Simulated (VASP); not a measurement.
Given:

```xyz
12
Lattice="3.1244 0.0000 0.0000 0.0000 4.4185 0.0000 0.0000 0.0000 24.4705" Properties=species:S:1:pos:R:3 pbc="T T T"
Nb     0.0000     0.0000     8.3298
Nb     1.5622     2.2093     9.8920
Nb     0.0000     0.0000    11.4542
Nb     1.5622     2.2093    13.0164
Nb     0.0000     0.0000    14.5785
Nb     1.5622     2.2093    16.1407
N      1.5622     0.0000     9.8920
N      0.0000     2.2093     8.3298
N      1.5622     0.0000    13.0164
N      0.0000     2.2093    11.4542
N      1.5622     0.0000    16.1407
N      0.0000     2.2093    14.5785
```

All values below come from PBE GGA, VASP's PBE PAW potentials (set 64) (plane waves; VASP). Settings: PREC = Normal, EDIFF = 1E-5, 450 eV cut-off, 9×6×1 Γ-centred mesh, first-order Methfessel-Paxton smearing of 0.10 eV, potentials Nb_sv N.

Q: The ions are relaxed. What does this cell relax into?

A: 
```xyz
12
Lattice="3.1244 0.0000 0.0000 0.0000 4.4185 0.0000 0.0000 0.0000 24.4705" Properties=species:S:1:pos:R:3 pbc="T T T"
Nb     0.0000     0.0000     8.5426
Nb     1.5622     2.2093     9.6722
Nb     0.0000     0.0000    11.5674
Nb     1.5622     2.2093    12.9031
Nb     0.0000     0.0000    14.7984
Nb     1.5622     2.2093    15.9280
N      1.5622     0.0000     9.9261
N      0.0000     2.2093     8.2525
N      1.5622     0.0000    13.1085
N      0.0000     2.2093    11.3620
N      1.5622     0.0000    16.2181
N      0.0000     2.2093    14.5444
```

Q: How much energy does the relaxation gain?

A: The energy (σ→0) changes by -76.9 meV/atom, in 18 ionic steps.

The cell is a thin slab with vacuum, built from NbN (rock salt, the cubic δ form, which competes with hexagonal ones): (110) face.
